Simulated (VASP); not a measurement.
Data:

```xyz
17
Lattice="6.6176 0.0000 0.0000 3.3088 4.6793 0.0000 0.0000 0.0000 21.0562" Properties=species:S:1:pos:R:3 pbc="T T T"
Ta     0.0000     2.3397     7.0186
Ta     3.3088     2.3397     7.0186
Ta     1.6544     4.6793     7.0186
Ta     4.9632     4.6793     7.0186
Ta     0.0000     0.0000     9.3583
Ta     3.3088     0.0000     9.3583
Ta     1.6544     2.3397     9.3583
Ta     4.9632     2.3397     9.3583
Ta     0.0000     2.3397    11.6979
Ta     3.3088     2.3397    11.6979
Ta     1.6544     4.6793    11.6979
Ta     4.9632     4.6793    11.6979
Ta     0.0000     0.0000    14.0376
Ta     3.3088     0.0000    14.0376
Ta     1.6544     2.3397    14.0376
Ta     4.9632     2.3397    14.0376
C      0.0000     0.0000    16.5042
```

Calculation: PBE GGA, VASP's PBE PAW potentials (set 64) (plane waves; VASP). Settings: PREC = Normal, EDIFF = 1E-5, 400 eV cut-off, 5×6×1 Γ-centred mesh, first-order Methfessel-Paxton smearing of 0.10 eV, potentials Ta C.

Question: The ions are relaxed. Which structure does the run end with?

Answer: 
```xyz
17
Lattice="6.6176 0.0000 0.0000 3.3088 4.6793 0.0000 0.0000 0.0000 21.0562" Properties=species:S:1:pos:R:3 pbc="T T T"
Ta     6.6176     2.3409     7.1627
Ta     3.3088     2.3384     7.1627
Ta     4.9743     0.0000     7.1599
Ta     1.6433     0.0000     7.1599
Ta     0.0000     0.0000     9.4036
Ta     3.3088     0.0000     9.3695
Ta     1.6544     2.3397     9.3901
Ta     4.9632     2.3397     9.3901
Ta     6.6176     2.3472    11.7765
Ta     3.3088     2.3322    11.7765
Ta     4.9108     0.0000    11.7091
Ta     1.7068     0.0000    11.7091
Ta     0.0000     0.0000    13.8777
Ta     3.3088     0.0000    13.9948
Ta     1.6544     2.3397    14.0597
Ta     4.9632     2.3397    14.0597
C      0.0000     0.0000    15.7926
```

Question: How much energy does the relaxation gain?

Answer: The energy (σ→0) changes by -104.0 meV/atom, in 18 ionic steps.

The cell is a thin slab with vacuum, built from Ta (bcc): (110) face, C adsorbed on top of a Ta atom. Symmetry allows no sideways force on the C atom, so it stays on this site, which needn't be the most stable one.
